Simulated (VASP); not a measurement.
Computed with r2SCAN meta-GGA, VASP's PBE PAW potentials (set 64) (plane waves; VASP).

The input files of a VASP run:

### POSCAR
```
Ca
1
   -0.0000000000     2.7863034180     2.7863034180
    2.7863034180    -0.0000000000     2.7863034180
    2.7863034180     2.7863034180    -0.0000000000
Ca
1
Direct
  0.0000000000   0.0000000000   0.0000000000
```

KPOINTS:
```
Regular mesh
0
Gamma
13 13 13
0 0 0
```

### INCAR
```
LREAL  =  .FALSE.
LMIXTAU  =  .TRUE.
SIGMA  =  0.1   # width (eV)
EDIFFG  =  -0.03   # ionic stop
LASPH  =  .TRUE.   # aspherical one-centre terms
METAGGA  =  R2SCAN
ALGO  =  Normal   # blocked Davidson
NSW  =  20   # most ionic steps
IBRION  =  2
ENCUT  =  400   # plane-wave cut-off (eV)
NELMIN  =  4
LCHARG  =  .FALSE.
PREC  =  Normal
NELM  =  100
ISMEAR  =  1   # Methfessel-Paxton
LWAVE  =  .FALSE.
SYSTEM  =  Ca
EDIFF  =  1E-5   # SCF stop (eV)
ISIF  =  2
```

POTCAR, in this order: Ca_sv (PBE.64 set). Program: vasp_std.

The run wrote:

File OSZICAR:
```
       N       E                     dE             d eps       ncg     rms          rms(c)
DAV:   1     0.496186618033E+02    0.49619E+02   -0.46869E+03  1512   0.854E+02
DAV:   2    -0.770294898044E+01   -0.57322E+02   -0.57139E+02  1578   0.219E+02
DAV:   3    -0.914088720754E+01   -0.14379E+01   -0.14256E+01  2429   0.339E+01
DAV:   4    -0.919953882669E+01   -0.58652E-01   -0.58603E-01  2272   0.498E+00
DAV:   5    -0.920100410835E+01   -0.14653E-02   -0.14629E-02  2538   0.507E-01    0.639E-01
DAV:   6    -0.687155982370E+01    0.23294E+01   -0.35398E+00  1570   0.159E+01    0.230E+00
DAV:   7    -0.710693477638E+01   -0.23537E+00   -0.14705E-01  1997   0.336E+00    0.259E+00
DAV:   8    -0.699910384210E+01    0.10783E+00   -0.21046E-02  1772   0.191E+00    0.210E+00
DAV:   9    -0.693153477804E+01    0.67569E-01   -0.36685E-01  1965   0.620E+00    0.556E-01
DAV:  10    -0.700996482311E+01   -0.78430E-01   -0.12838E-01  1674   0.242E+00    0.194E-01
DAV:  11    -0.699787623134E+01    0.12089E-01   -0.68577E-03  2072   0.614E-01    0.177E-01
DAV:  12    -0.705054513946E+01   -0.52669E-01   -0.23294E-02  1537   0.138E+00    0.786E-01
DAV:  13    -0.702861534008E+01    0.21930E-01   -0.11615E-02  1532   0.111E+00    0.767E-01
DAV:  14    -0.704094556583E+01   -0.12330E-01   -0.13321E-02  1537   0.111E+00    0.329E-01
DAV:  15    -0.702974810686E+01    0.11197E-01   -0.58626E-03  1536   0.728E-01    0.269E-01
DAV:  16    -0.702953805234E+01    0.21005E-03   -0.25266E-04  1624   0.159E-01    0.230E-01
DAV:  17    -0.702988018107E+01   -0.34213E-03   -0.11906E-04  1728   0.118E-01    0.179E-01
DAV:  18    -0.702994405485E+01   -0.63874E-04   -0.59550E-05  1651   0.957E-02    0.144E-01
DAV:  19    -0.703000335061E+01   -0.59296E-04   -0.49707E-05  1658   0.805E-02    0.107E-01
DAV:  20    -0.703000040094E+01    0.29497E-05   -0.50127E-05  1590   0.836E-02
   1 F= -.70300004E+01 E0= -.70298948E+01  d E =-.703000E+01
```

File OUTCAR:
```
------------------------ aborting loop because EDIFF is reached ----------------------------------------
  FORCE on cell =-STRESS in cart. coord.  units (eV):
  Direction    XX          YY          ZZ          XY          YZ          ZX
  --------------------------------------------------------------------------------------
  Total        0.0526571      0.0526571      0.0526571      0.0000000      0.0000000      0.0000000
  in kB        1.9500803      1.9500803      1.9500803      0.0000000      0.0000000      0.0000000
  external PRESSURE =       1.9500803 kB  Pullay stress =       0.0000000 kB
  volume of cell :       43.26
      direct lattice vectors                 reciprocal lattice vectors
     0.000000000  2.786303418  2.786303418    -0.179449229  0.179449229  0.179449229
     2.786303418  0.000000000  2.786303418     0.179449229 -0.179449229  0.179449229
     2.786303418  2.786303418  0.000000000     0.179449229  0.179449229 -0.179449229
 POSITION                                       TOTAL-FORCE (eV/Angst)
 -----------------------------------------------------------------------------------
      0.00000      0.00000      0.00000         0.000000      0.000000     -0.000000
 -----------------------------------------------------------------------------------
    total drift:                               -0.000000      0.000000      0.000000
  FREE ENERGIE OF THE ION-ELECTRON SYSTEM (eV)
  ---------------------------------------------------
  free  energy   TOTEN  =        -7.0300004009 eV

  energy  without entropy=       -7.0296835982  energy(sigma->0) =       -7.02989480

 reached required accuracy - stopping structural energy minimisation
```
(Selected blocks of OUTCAR.)

### OUTCAR
```
 val. band max:        1.8755086233   @ k =  -0.4615   0.1538   0.0769

 cond. band min:       1.9332245353   @ k =  -0.3846   0.3846   0.0000


 Fermi energy:         1.8833036972

 k-point     1 :       0.0000    0.0000    0.0000
  band No.  band energies     occupation
      1     -41.9455      2.00000
      2     -21.9754      2.00000
      3     -21.9751      2.00000
      4     -21.9751      2.00000
      5      -2.3492      2.00000
      6       4.5689      0.00000
      7       4.5689      0.00000
      8       4.5690      0.00000
      9       5.6673      0.00000

 k-point     2 :       0.0769    0.0000    0.0000
  band No.  band energies     occupation
      1     -41.9449      2.00000
      2     -21.9829      2.00000
      3     -21.9764      2.00000
      4     -21.9761      2.00000
      5      -2.2445      2.00000
      6       4.4455      0.00000
      7       4.6080      0.00000
      8       4.6080      0.00000
      9       5.6305      0.00000

 k-point     3 :       0.1538    0.0000    0.0000
  band No.  band energies     occupation
      1     -41.9428      2.00000
      2     -22.0045      2.00000
      3     -21.9793      2.00000
      4     -21.9791      2.00000
      5      -1.9348      2.00000
      6       4.1164      0.00000
      7       4.6911      0.00000
      8       4.6912      0.00000
      9       5.5726      0.00000

 k-point     4 :       0.2308    0.0000    0.0000
  band No.  band energies     occupation
      1     -41.9399      2.00000
      2     -22.0346      2.00000
      3     -21.9834      2.00000
      4     -21.9832      2.00000
      5      -1.4376      2.00000
      6       3.6542     -0.00000
      7       4.7117      0.00000
      8       4.7119      0.00000
      9       5.6290      0.00000

 k-point     5 :       0.3077    0.0000    0.0000
  band No.  band energies     occupation
      1     -41.9368      2.00000
      2     -22.0664      2.00000
      3     -21.9878      2.00000
...
```

The compound is Ca in the fcc structure. It was relaxed first.
